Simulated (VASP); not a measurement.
Calculation: rev-vdW-DF2, VASP's PBE PAW potentials (set 64) (plane waves; VASP).

Input for VASP

**POSCAR**
```
Rb
1
   -2.8250000000     2.8250000000     2.8250000000
    2.8250000000    -2.8250000000     2.8250000000
    2.8250000000     2.8250000000    -2.8250000000
Rb
1
Direct
  0.0000000000   0.0000000000   0.0000000000
```

KPOINTS:
```
Automatic mesh
0
Gamma
8 8 8
0 0 0
```

### INCAR
```
SYSTEM=Rb
PREC=Accurate; ENCUT=520; LREAL=.False.
LASPH=.True.
EDIFF=1E-6; NELM=100; ALGO=Normal
LMAXMIX=4
ISMEAR=1; SIGMA=0.1
GGA=MK; LUSE_VDW=.True.; AGGAC=0.0
PARAM1=0.1234568; PARAM2=0.7114; ZAB_VDW=-1.8867
IBRION=2; NSW=60; ISIF=3
EDIFFG=-0.01
LWAVE=.False.; LCHARG=.False.
```

POTCAR, in this order: Rb_sv (PBE.64 set). Program: vasp_std.

Energy and stress use the plane-wave basis of the starting cell.

What does the run give for the energy per atom (σ→0), volume per atom, band gap (on the k-mesh)?

```yaml
energy per atom (σ→0): 94.1 kJ/mol of atoms
band gap (on the k-mesh): none (metal, semimetal or under 0.01 eV)
volume_per_atom: 86.18 Å³/atom
```

OSZICAR:
```
...
DAV:   2     0.960730961612E+00    0.50805E-01   -0.11891E-01   464   0.294E+00    0.565E-01
DAV:   3     0.975342713397E+00    0.14612E-01   -0.79432E-02   696   0.177E+00    0.111E-01
DAV:   4     0.975069215614E+00   -0.27350E-03   -0.12499E-03   528   0.356E-01    0.636E-02
DAV:   5     0.974737618661E+00   -0.33160E-03   -0.40890E-04   736   0.212E-01    0.340E-02
DAV:   6     0.974740031939E+00    0.24133E-05   -0.90335E-06   680   0.325E-02    0.511E-03
DAV:   7     0.974738572810E+00   -0.14591E-05   -0.33952E-06   600   0.224E-02    0.485E-04
DAV:   8     0.974738525785E+00   -0.47025E-07   -0.76278E-08   304   0.221E-03
   3 F= 0.97473853E+00 E0= 0.97525757E+00  d E =-.193667E-02
```

The compound is Rb in the bcc structure. This run relaxes it. Symmetry was kept, so distortions that lower it aren't found.
